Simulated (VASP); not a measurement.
Consider the following.

```
CdS
1.0
    5.83564     0.00000     0.00000
    0.00000     4.12642     0.00000
    0.00000     0.00000    27.41956
Cd S
6 6
Direct
  0.00000   0.00000   0.68812
  0.50000   0.50000   0.61287
  0.00000   0.00000   0.53762
  0.50000   0.50000   0.46238
  0.00000   0.00000   0.38713
  0.50000   0.50000   0.31189
  0.25000   0.00000   0.61287
  0.75000   0.50000   0.68812
  0.25000   0.00000   0.46238
  0.75000   0.50000   0.53762
  0.25000   0.00000   0.31189
  0.75000   0.50000   0.38713
```

Computed with PBEsol GGA, VASP's PBE PAW potentials (set 64) (plane waves; VASP). Run with PREC = Normal, EDIFF = 1E-5, 400 eV cut-off, 4×5×1 Γ-centred mesh, Gaussian smearing of 0.050 eV, potentials Cd S.

Problem. The ions are relaxed. Which structure does the run end with?

Solution. 
```
CdS
1.0
    5.83564     0.00000     0.00000
    0.00000     4.12642     0.00000
    0.00000     0.00000    27.41956
Cd S
6 6
Direct
  0.94476   0.00000   0.67057
  0.51508   0.50000   0.61803
  0.01539   0.00000   0.53467
  0.51539   0.50000   0.46533
  0.01508   0.00000   0.38197
  0.44476   0.50000   0.32943
  0.26486   0.00000   0.61117
  0.74751   0.50000   0.69474
  0.26240   0.00000   0.45972
  0.76240   0.50000   0.54028
  0.24751   0.00000   0.30526
  0.76486   0.50000   0.38883
```

Problem. How much energy does the relaxation gain?

Solution. The energy (σ→0) changes by -69.0 meV/atom, in 14 ionic steps.

The cell is a thin slab with vacuum, built from CdS (zinc blende, a metastable form; wurtzite is the usual one): (110) face.
